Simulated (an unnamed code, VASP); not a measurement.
# Ta2NF2 in two plane-wave programs, part 2 of 2

Wanted: the spread between two codes on one cell, functional and k mesh. The cell is taken from a series of runs on this material, whose earlier steps may have relaxed, scaled, displaced or heated it; both programs get it as it stands.

VASP 6.6.1 and the unnamed code.

So far. Step 4 (Comparison): The forces differ by 21 meV/Å r.m.s., which is 1.1 % of the r.m.s. force of 1.902 eV/Å (both taken over all components). Where the cell holds vacuum, a pressure given here is an average over it and none of the material.

### 5. VASP: single point, PBEsol, pair 2

Level of this step: PBEsol; plane waves and PAW (N, Ta_pv, F) (VASP).

A single point takes one fixed geometry, so differences don't come from the geometry; what else differs is listed under the comparison. This pair takes another cell of the material, with 10 atoms against 5 for the pair before.

INCAR

```
SYSTEM = Ta2NF2
PREC = Accurate
ENCUT = 520
EDIFF = 1E-06
NELM = 120
ISMEAR = 1
SIGMA = 0.15
LREAL = .FALSE.
ALGO = Normal
GGA = PS
NBANDS = 51
LASPH = .TRUE.
LORBIT = 11
LWAVE = .FALSE.
LCHARG = .FALSE.
ISIF = 2
LDIPOL = .TRUE.
IDIPOL = 3
DIPOL = 0.5 0.5 0.301
LVHAR = .TRUE.
GGA_COMPAT = .FALSE.
NELMDL = -8
KPAR = 2
```

POSCAR

```
Ta2NF2
1.0
    3.2550074214      0.0000000000      0.0000000000
    0.0000000000      5.6378382328      0.0000000000
    0.0000000000      0.0000000000     33.2000000000
N Ta F
2 4 4
Direct
    0.0000000000      0.0000000000      0.3012048193
    0.5000000000      0.5000000000      0.3012048193
    0.0000000000      0.3333333333      0.3310790105
    0.5000000000      0.8333333333      0.3310790105
    0.5000000000      0.1666666667      0.2713306281
    0.0000000000      0.6666666667      0.2713306281
    0.5000000000      0.1666666667      0.3707335699
    0.0000000000      0.6666666667      0.3707335699
    0.0000000000      0.3333333333      0.2316760686
    0.5000000000      0.8333333333      0.2316760686
```

KPOINTS

```
Automatic mesh
0
Gamma
12 6 1
0 0 0
```

The projector-augmented-wave data sets are N, Ta_pv and F (PBE family, release 64).

Launch:

```console
mpirun -np 2 vasp_std
```

Numbers of over 12 decimals in the logs are rounded to 6 here.

Log:

```text
[banner, memory and clock lines left out]
running    2 mpi-ranks, on    1 nodes
[...]
[... a notice as in an earlier step ...]

 LDA part: xc-table for (Slater+PW92), standard interpolation
 POSCAR, INCAR and KPOINTS ok, starting setup
[...]
entering main loop
       N       E                     dE             d eps       ncg     rms          rms(c)
DAV:   1     0.786453566336E+03    0.78645E+03   -0.40470E+04  3568   0.129E+03
DAV:   2    -0.600654050021E+00   -0.78705E+03   -0.76723E+03  3941   0.328E+02
DAV:   3    -0.979337045715E+02   -0.97333E+02   -0.96089E+02  3413   0.116E+02
DAV:   4    -0.101147594788E+03   -0.32139E+01   -0.31752E+01  3632   0.225E+01
[...]
DAV:  25    -0.911486038997E+02   -0.20849E-05   -0.11217E-07  2096   0.144E-03    0.451E-04
DAV:  26    -0.911486058557E+02   -0.19560E-05   -0.12083E-07  2076   0.920E-04    0.876E-05
DAV:  27    -0.911486062033E+02   -0.34765E-06   -0.19383E-08  1959   0.464E-04
   1 F= -.91148606E+02 E0= -.91151318E+02  d E =0.813562E-02
```

OUTCAR, selected parts (step 5):

```text
  Total        0.2137727      0.8165435      0.0748415      0.0000000     -0.0314837      0.0000000
  in kB        0.5621602      2.1472729      0.1968116      0.0000000     -0.0827931      0.0000000
  external PRESSURE =       0.9687482 kB  Pullay stress =       0.0000000 kB

 POSITION                                       TOTAL-FORCE (eV/Angst)
 -----------------------------------------------------------------------------------
      0.00000      0.00000     10.00000         0.000000      0.000000      0.000000
      1.62750      2.81892     10.00000        -0.000000      0.000000      0.000000
      0.00000      1.87928     10.99182        -0.000000     -0.000692      0.040752
      1.62750      4.69820     10.99182        -0.000000     -0.000692      0.040752
      1.62750      0.93964      9.00818         0.000000      0.000692     -0.040752
      0.00000      3.75856      9.00818         0.000000      0.000692     -0.040752
      1.62750      0.93964     12.30835         0.000000     -0.003102      0.016905
      0.00000      3.75856     12.30835         0.000000     -0.003102      0.016905
      0.00000      1.87928      7.69165         0.000000      0.003102     -0.016905
      1.62750      4.69820      7.69165        -0.000000      0.003102     -0.016905
 -----------------------------------------------------------------------------------
    total drift:                                0.000000      0.000001      0.000161

  FREE ENERGIE OF THE ION-ELECTRON SYSTEM (eV)
  ---------------------------------------------------
  free  energy   TOTEN  =       -91.1486062033 eV

  energy  without entropy=      -91.1567418186  energy(sigma->0) =      -91.15131808

[... 3 further parts left out ...]
[key lines of the parts left out:]
E-fermi :  -1.4587
```

The run ends at a pressure of 0.10 GPa, with forces up to 0.041 eV/Å.

### 6. The unnamed code: single point, PBEsol, pair 2

The same cell, functional, mesh and smearing now go to the unnamed code, which takes its cutoff from its data sets.

The cell is taken from a series of runs on this material, whose earlier steps may have relaxed, scaled, displaced or heated it; both programs get it as it stands.

input.yaml

```yaml
crystal:
  lattice:
    - [3.2550074214, 0.0, 0.0]
    - [0.0, 5.6378382328, 0.0]
    - [0.0, 0.0, 33.2]
  atoms:
    - { symbol: "N", position: [0.0, 0.0, 0.3012048193] }
    - { symbol: "N", position: [0.5, 0.5, 0.3012048193] }
    - { symbol: Ta, position: [1.0, 0.3333333333, 0.3310790105] }
    - { symbol: Ta, position: [0.5, 0.8333333333, 0.3310790105] }
    - { symbol: Ta, position: [0.5, 0.1666666667, 0.2713306281] }
    - { symbol: Ta, position: [1.0, 0.6666666667, 0.2713306281] }
    - { symbol: F, position: [0.5, 0.1666666667, 0.3707335699] }
    - { symbol: F, position: [1.0, 0.6666666667, 0.3707335699] }
    - { symbol: F, position: [1.0, 0.3333333333, 0.2316760686] }
    - { symbol: F, position: [0.5, 0.8333333333, 0.2316760686] }
  periodic: [true, true, false]
kpoints:
  mp_grid: { grid: [12, 6, 1] }
hamiltonian:
  xc: pbesol
scf:
  occupations: { method: methfessel_paxton, width: 0.15 }
output:
  forces: true
  stress: true
  eigenvalues: true
```

Launch:

```console
dft run input.yaml --threads 8 --pin off --max-ram 14336MiB --backend cpu --events-out ev --progress --plain --runs-dir out
```

Log:

```text
[...]
Crystal: 10 atoms, lattice volume = 609.260 Å³
Basis set: ecut = 420 eV, 11971 PW (Γ), exchange–correlation on 48×80×450 points (8 copies of the dense FFT grid, shifted against one another)
Bands: 55, of which v1, the nominal top of the filled ones, is band 45 counted from 1 (44 counted from 0)
Symmetry: 8 space group operations
[...]
k-points: 28 of 72
[...]
k-point 1: bands = [... 41 lower, -6.1520, -5.8269, -3.9761, -3.5156, -3.4538, -3.2772, -2.6077, -2.3362, ... 6 higher]
  k-point 2: bands = [... 41 lower, -6.5053, -5.4191, -4.1087, -3.9207, -3.8709, -2.8030, -2.6339, -2.4245, ... 6 higher]
  k-point 27: bands = [... 41 lower, -7.5066, -3.1535, -3.1535, -3.1050, -3.1050, -2.4201, -2.4201, -1.7725, ... 6 higher]
  ° read free of the cell's end (the report's vacuum.weakly_bound_levels)
[key lines of the parts left out:]
SCF converged after 7 iterations
Free energy (F): -43189.508154 eV
Fermi energy:    -3.446945 eV
P = ½ c Tr σ = 0.0270 N/m
```

The job ended after 8.8 s (8 threads of Arm Neoverse V2, shared host; peak memory 2.2 GiB).

### 7. Side by side

What differs besides the data sets and the points named for the pairs above, as far as they apply: the data sets hold 90 valence electrons in the unnamed code (on its default PAW (the set named soft_2) files) and 82 in VASP. Total energies have different zeros and are not compared.

The largest component of a force difference here is 57 meV/Å. Where the cell holds vacuum, a pressure given here is an average over it and none of the material.

### 8. What the set-up changes

Further runs change the set-up of one program: the unnamed code's method, potentials or start, or VASP's data sets, cutoff or form of LDA. The table gives that difference for each run.

| run | r.m.s. force difference (meV/Å) |
| --- | --- |
| as above | 23 |
| VASP with the data sets N, Ta_sv_GW and F | 12 |

### 9. The unnamed code: single point, PBEsol, pair 3

A single point takes one fixed geometry, so differences don't come from the geometry; what else differs is listed under the comparison.

The cell is taken from a series of runs on this material, whose earlier steps may have relaxed, scaled, displaced or heated it; both programs get it as it stands.

input.yaml

```yaml
crystal:
  lattice:
    - [3.2550074214, 0.0, 0.0]
    - [0.0, 5.6378382328, 0.0]
    - [0.0, 0.0, 33.2]
  atoms:
    - { symbol: "N", position: [0.0, 0.001618933, 0.3023778536] }
    - { symbol: "N", position: [0.5, 0.498381067, 0.300031785] }
    - { symbol: Ta, position: [1.0, 0.3356562296, 0.331042019] }
    - { symbol: Ta, position: [0.5, 0.8310104371, 0.3311160019] }
    - { symbol: Ta, position: [0.5, 0.1643437704, 0.2713676195] }
    - { symbol: Ta, position: [1.0, 0.6689895629, 0.2712936366] }
    - { symbol: F, position: [0.5, 0.1670217265, 0.370294216] }
    - { symbol: F, position: [1.0, 0.6663116068, 0.3711729238] }
    - { symbol: F, position: [1.0, 0.3329782735, 0.2321154225] }
    - { symbol: F, position: [0.5, 0.8336883932, 0.2312367147] }
  periodic: [true, true, false]
kpoints:
  mp_grid: { grid: [12, 6, 1] }
hamiltonian:
  xc: pbesol
scf:
  occupations: { method: methfessel_paxton, width: 0.15 }
output:
  forces: true
  stress: true
  eigenvalues: true
```

Log:

```text
[...]
Crystal: 10 atoms, lattice volume = 609.260 Å³
Basis set: ecut = 420 eV, 11971 PW (Γ), exchange–correlation on 48×80×450 points (8 copies of the dense FFT grid, shifted against one another)
Bands: 55, of which v1, the nominal top of the filled ones, is band 45 counted from 1 (44 counted from 0)
Symmetry: 4 space group operations
[...]
k-points: 28 of 72
[...]
k-point 1: bands = [... 41 lower, -6.1514, -5.8284, -3.9785, -3.5518, -3.4587, -3.2632, -2.6314, -2.3294, ... 6 higher]
  k-point 2: bands = [... 41 lower, -6.5029, -5.4229, -4.1147, -3.9658, -3.8518, -2.8071, -2.6401, -2.4086, ... 6 higher]
  k-point 27: bands = [... 41 lower, -7.5018, -3.1619, -3.1619, -3.1119, -3.1119, -2.4291, -2.4291, -1.7662, ... 6 higher]
  ° read free of the cell's end (the report's vacuum.weakly_bound_levels)
[key lines of the parts left out:]
SCF converged after 8 iterations
Free energy (F): -43189.515491 eV
Fermi energy:    -3.452990 eV
P = ½ c Tr σ = -0.0560 N/m
```

It took 10 s on 8 threads of Arm Neoverse V2, shared host; peak memory 2.2 GiB.

### 10. VASP: single point, PBEsol, pair 3

The same cell, functional, mesh and smearing now go to VASP, with its own data sets.

INCAR is that of step 5.

POSCAR

```
Ta2NF2
1.0
    3.2550074214      0.0000000000      0.0000000000
    0.0000000000      5.6378382328      0.0000000000
    0.0000000000      0.0000000000     33.2000000000
N Ta F
2 4 4
Direct
    0.0000000000      0.0016189330      0.3023778536
    0.5000000000      0.4983810670      0.3000317850
    0.0000000000      0.3356562296      0.3310420190
    0.5000000000      0.8310104371      0.3311160020
    0.5000000000      0.1643437704      0.2713676196
    0.0000000000      0.6689895629      0.2712936366
    0.5000000000      0.1670217265      0.3702942160
    0.0000000000      0.6663116068      0.3711729238
    0.0000000000      0.3329782735      0.2321154226
    0.5000000000      0.8336883932      0.2312367148
```

KPOINTS is that of step 5.

Launch:

```console
mpirun -np 2 vasp_std
```

Log:

```text
[... set-up lines as in an earlier step ...]
 entering main loop
       N       E                     dE             d eps       ncg     rms          rms(c)
DAV:   1     0.786354928803E+03    0.78635E+03   -0.40471E+04  3568   0.129E+03
DAV:   2    -0.567771190667E+00   -0.78692E+03   -0.76735E+03  3943   0.328E+02
DAV:   3    -0.979420980504E+02   -0.97374E+02   -0.96197E+02  3402   0.116E+02
DAV:   4    -0.101145326661E+03   -0.32032E+01   -0.31653E+01  3597   0.225E+01
[...]
DAV:  27    -0.911559118832E+02   -0.28709E-05   -0.19721E-07  2093   0.200E-03    0.392E-04
DAV:  28    -0.911559129414E+02   -0.10583E-05   -0.37811E-08  2002   0.814E-04    0.255E-04
DAV:  29    -0.911559135326E+02   -0.59118E-06   -0.32358E-08  1927   0.607E-04
   1 F= -.91155914E+02 E0= -.91158585E+02  d E =0.801500E-02
```

Parts of OUTCAR (step 10):

```text
  Total        0.1186880      0.7201755      0.1821131      0.0000000      0.0045786      0.0000000
  in kB        0.3121149      1.8938529      0.4789047      0.0000000      0.0120403      0.0000000
  external PRESSURE =       0.8949575 kB  Pullay stress =       0.0000000 kB

 POSITION                                       TOTAL-FORCE (eV/Angst)
 -----------------------------------------------------------------------------------
      0.00000      0.00913     10.03894         0.000000      0.001987      0.037878
      1.62750      2.80979      9.96106         0.000000     -0.001987     -0.037878
      0.00000      1.89238     10.99060         0.000000      0.196471      0.051265
      1.62750      4.68510     10.99305         0.000000     -0.185474      0.089609
      1.62750      0.92654      9.00940         0.000000     -0.196471     -0.051265
      0.00000      3.77165      9.00695         0.000000      0.185474     -0.089609
      1.62750      0.94164     12.29377         0.000000      0.001499     -0.006150
      0.00000      3.75656     12.32294         0.000000     -0.005166      0.036070
      0.00000      1.87728      7.70623         0.000000     -0.001499      0.006150
      1.62750      4.70020      7.67706         0.000000      0.005166     -0.036070
 -----------------------------------------------------------------------------------
    total drift:                                0.000000     -0.000006      0.000015

  FREE ENERGIE OF THE ION-ELECTRON SYSTEM (eV)
  ---------------------------------------------------
  free  energy   TOTEN  =       -91.1559135326 eV

  energy  without entropy=      -91.1639285327  energy(sigma->0) =      -91.15858520

[... 2 parts as in an earlier step ...]

[... 1 further part left out ...]
[key lines of the parts left out:]
E-fermi :  -1.4651
```

The run ends at a pressure of 0.09 GPa, with forces up to 0.21 eV/Å.

### 11. Comparison

What differs besides the data sets and the points named for the pairs above, as far as they apply: the data sets hold 90 valence electrons in the unnamed code (on its default PAW (the set named soft_2) files) and 82 in VASP. Total energies have different zeros and are not compared.

Forces (eV/Å; atoms numbered as in POSCAR):

| atom | unnamed code x, y, z | VASP x, y, z |
| --- | --- | --- |
| N1 | 0.000, 0.001, 0.040 | 0.000, 0.002, 0.038 |
| N2 | 0.000, -0.001, -0.040 | 0.000, -0.002, -0.038 |
| Ta3 | 0.000, 0.194, -0.005 | 0.000, 0.196, 0.051 |
| Ta4 | 0.000, -0.184, 0.032 | 0.000, -0.185, 0.090 |
| Ta5 | 0.000, -0.194, 0.005 | 0.000, -0.196, -0.051 |
| Ta6 | 0.000, 0.184, -0.032 | 0.000, 0.185, -0.090 |
| F7 | 0.000, 0.002, -0.030 | 0.000, 0.001, -0.006 |
| F8 | 0.000, -0.005, 0.011 | 0.000, -0.005, 0.036 |
| F9 | 0.000, -0.002, 0.030 | 0.000, -0.001, 0.006 |
| F10 | 0.000, 0.005, -0.011 | 0.000, 0.005, -0.036 |

The forces differ by 23 meV/Å r.m.s., which is 29.8 % of the r.m.s. force of 0.076 eV/Å (both taken over all components). Where the cell holds vacuum, a pressure given here is an average over it and none of the material.

### 12. What came out

| Item | Value |
| --- | --- |
| r.m.s. force difference (single point, PBEsol, pair 1) | 1.1 % of the r.m.s. force |
| r.m.s. force difference (single point, PBEsol, pair 2) | 23 meV/Å |
| r.m.s. force difference (single point, PBEsol, pair 3) | 23 meV/Å |

The r.m.s. force difference is 23 meV/Å (single point, PBEsol, pair 2), beyond the 12 meV/Å picked in this series as the mark of a large difference. The data sets hold unlike numbers of valence electrons (45 in the unnamed code and 41 in VASP and 90 in the unnamed code and 82 in VASP), so part of the differences may come from the potentials. Single point, PBEsol, pair 2, VASP with the data sets N, Ta_sv_GW and F: r.m.s. force difference goes from 23 to 12 meV/Å. What causes the difference of the single point, PBEsol, pair 3 pair stays open here. 1 further pair of this series is not shown here. How closely two codes agree says nothing of how well the functional describes the real material.

[Lines on the potential files, build, host, timing and source positions are cut from VASP's logs without a mark.]

[Logs are printed without paths, hosts, clocks, repeated set-up lines and the standing remarks that a program may print on its own settings, such as how far it seeks lower states.]

[Hosts, paths, dates, database ids (printed as entryN), source tags and the programs' standing remarks are cut or masked in the printed files.]

[VASP runs that did not converge can be left out without a line of their own.]
